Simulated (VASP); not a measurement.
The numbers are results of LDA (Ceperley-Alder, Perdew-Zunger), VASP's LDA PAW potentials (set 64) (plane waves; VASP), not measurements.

VASP ran on this input.

POSCAR:
```
HgS
1
   -0.0000000000     2.9143714480     2.9143714480
    2.9143714480     0.0000000000     2.9143714480
    2.9143714480     2.9143714480     0.0000000000
Hg S
1 1
Direct
  0.0000000000   0.0000000000   0.0000000000
  0.2500000000   0.2500000000   0.2500000000
```

**KPOINTS**
```
Automatic mesh
0
Gamma
10 10 10
0 0 0
```

**INCAR**
```
EDIFFG=-0.01   # ionic stop
ENCUT=520   # plane-wave cut-off (eV)
SIGMA=0.1
LASPH=.TRUE.   # aspherical one-centre terms
SYSTEM=HgS
ISMEAR=1
NELM=100   # most electronic steps
IBRION=2
EDIFF=1E-6   # SCF stop (eV)
ALGO=Normal
LCHARG=.FALSE.
NSW=60
PREC=Accurate
ISIF=3
LWAVE=.FALSE.
LREAL=.FALSE.   # projection in real space or not
LMAXMIX=6   # l cut-off of mixed one-centre charges
```

POTCAR, in this order: Hg S (LDA.64 set). Program: vasp_std.

Output

File OSZICAR:
```
       N       E                     dE             d eps       ncg     rms          rms(c)
DAV:   1     0.116603526026E+03    0.11660E+03   -0.89014E+03  1246   0.126E+03
DAV:   2    -0.118452657465E+01   -0.11779E+03   -0.11100E+03  1377   0.293E+02
DAV:   3    -0.636773063534E+01   -0.51832E+01   -0.51596E+01  1492   0.627E+01
DAV:   4    -0.640721059187E+01   -0.39480E-01   -0.39474E-01  1347   0.572E+00
DAV:   5    -0.640776010468E+01   -0.54951E-03   -0.54951E-03  1447   0.685E-01    0.113E+01
DAV:   6    -0.599913205403E+01    0.40863E+00   -0.86665E-01  1823   0.150E+01    0.838E+00
DAV:   7    -0.598317726042E+01    0.15955E-01   -0.16404E-01  1252   0.351E+00    0.351E+00
DAV:   8    -0.597828293169E+01    0.48943E-02   -0.21924E-02  1342   0.218E+00    0.263E-01
DAV:   9    -0.597786801300E+01    0.41492E-03   -0.26139E-03  1397   0.894E-01    0.734E-02
DAV:  10    -0.597785302372E+01    0.14989E-04   -0.18258E-04  1337   0.161E-01    0.608E-02
DAV:  11    -0.597785343802E+01   -0.41430E-06   -0.98339E-06  1462   0.255E-02
   1 F= -.59778534E+01 E0= -.59779228E+01  d E =-.597785E+01
       N       E                     dE             d eps       ncg     rms          rms(c)
DAV:   1    -0.597967619776E+01   -0.18232E-02   -0.38354E-02  1247   0.265E+00    0.351E-01
DAV:   2    -0.597790467678E+01    0.17715E-02   -0.43444E-03  1322   0.110E+00    0.146E-01
DAV:   3    -0.597773905757E+01    0.16562E-03   -0.55780E-04  1332   0.274E-01    0.130E-01
DAV:   4    -0.597772422874E+01    0.14829E-04   -0.38119E-05  1272   0.742E-02    0.142E-02
DAV:   5    -0.597772116309E+01    0.30656E-05   -0.14499E-05  1312   0.648E-02    0.645E-03
DAV:   6    -0.597772118978E+01   -0.26691E-07   -0.14426E-06   636   0.160E-02
   2 F= -.59777212E+01 E0= -.59777903E+01  d E =0.132248E-03
       N       E                     dE             d eps       ncg     rms          rms(c)
DAV:   1    -0.597853994925E+01   -0.81879E-03   -0.14371E-02  1252   0.161E+00    0.203E-01
DAV:   2    -0.597789845562E+01    0.64149E-03   -0.15497E-03  1317   0.646E-01    0.797E-02
DAV:   3    -0.597783556818E+01    0.62887E-04   -0.20294E-04  1312   0.165E-01    0.745E-02
DAV:   4    -0.597782989917E+01    0.56690E-05   -0.13444E-05  1307   0.442E-02    0.845E-03
DAV:   5    -0.597782889604E+01    0.10031E-05   -0.48728E-06  1007   0.377E-02    0.456E-03
DAV:   6    -0.597782889476E+01    0.12765E-08   -0.50177E-07   611   0.969E-03
   3 F= -.59778289E+01 E0= -.59778982E+01  d E =0.245433E-04
       N       E                     dE             d eps       ncg     rms          rms(c)
DAV:   1    -0.597788491284E+01   -0.56017E-04   -0.88632E-04  1262   0.401E-01    0.490E-02
DAV:   2    -0.597784612563E+01    0.38787E-04   -0.93116E-05  1322   0.158E-01    0.200E-02
DAV:   3    -0.597784226448E+01    0.38611E-05   -0.12198E-05  1257   0.405E-02    0.188E-02
DAV:   4    -0.597784190397E+01    0.36051E-06   -0.78945E-07   621   0.108E-02
   4 F= -.59778419E+01 E0= -.59779112E+01  d E =0.115341E-04
       N       E                     dE             d eps       ncg     rms          rms(c)
DAV:   1    -0.597787530355E+01   -0.33039E-04   -0.53528E-04  1267   0.310E-01    0.389E-02
DAV:   2    -0.597785085658E+01    0.24447E-04   -0.58229E-05  1327   0.125E-01    0.158E-02
DAV:   3    -0.597784844977E+01    0.24068E-05   -0.76851E-06  1222   0.319E-02    0.149E-02
DAV:   4    -0.597784822565E+01    0.22412E-06   -0.50133E-07   611   0.864E-03
   5 F= -.59778482E+01 E0= -.59779176E+01  d E =0.521237E-05
```

OUTCAR:
```
------------------------ aborting loop because EDIFF is reached ----------------------------------------
  FORCE on cell =-STRESS in cart. coord.  units (eV):
  Direction    XX          YY          ZZ          XY          YZ          ZX
  --------------------------------------------------------------------------------------
  Total       -0.0172679     -0.0172679     -0.0172679     -0.0000000      0.0000000      0.0000000
  in kB       -0.5586070     -0.5586070     -0.5586070     -0.0000000      0.0000000      0.0000000
  external PRESSURE =      -0.5586070 kB  Pullay stress =       0.0000000 kB
  volume of cell :       49.53
      direct lattice vectors                 reciprocal lattice vectors
     0.000000000  2.914770957  2.914770957    -0.171540065  0.171540065  0.171540065
     2.914770957  0.000000000  2.914770957     0.171540065 -0.171540065  0.171540065
     2.914770957  2.914770957 -0.000000000     0.171540065  0.171540065 -0.171540065
  FREE ENERGIE OF THE ION-ELECTRON SYSTEM (eV)
  ---------------------------------------------------
  free  energy   TOTEN  =        -5.9778482257 eV

  energy  without entropy=       -5.9780563185  energy(sigma->0) =       -5.97791759

 reached required accuracy - stopping structural energy minimisation
```
(Selected blocks of OUTCAR.)

### CONTCAR
```
HgS
   1.00000000000000
     0.0000000000000000    2.9147709569910347    2.9147709569910347
     2.9147709569910347    0.0000000000000000    2.9147709569910347
     2.9147709569910347    2.9147709569910347   -0.0000000000000000
  Hg              S
     1     1
Direct
     0.0000000000000000    0.0000000000000000    0.0000000000000000
     0.2500000000000000    0.2500000000000000    0.2500000000000000
```

The compound is HgS in the zinc blende structure, metacinnabar; cinnabar is the stable form. This run relaxes it. Symmetry was kept, so distortions that lower it aren't found. The start is the result of an earlier pass.
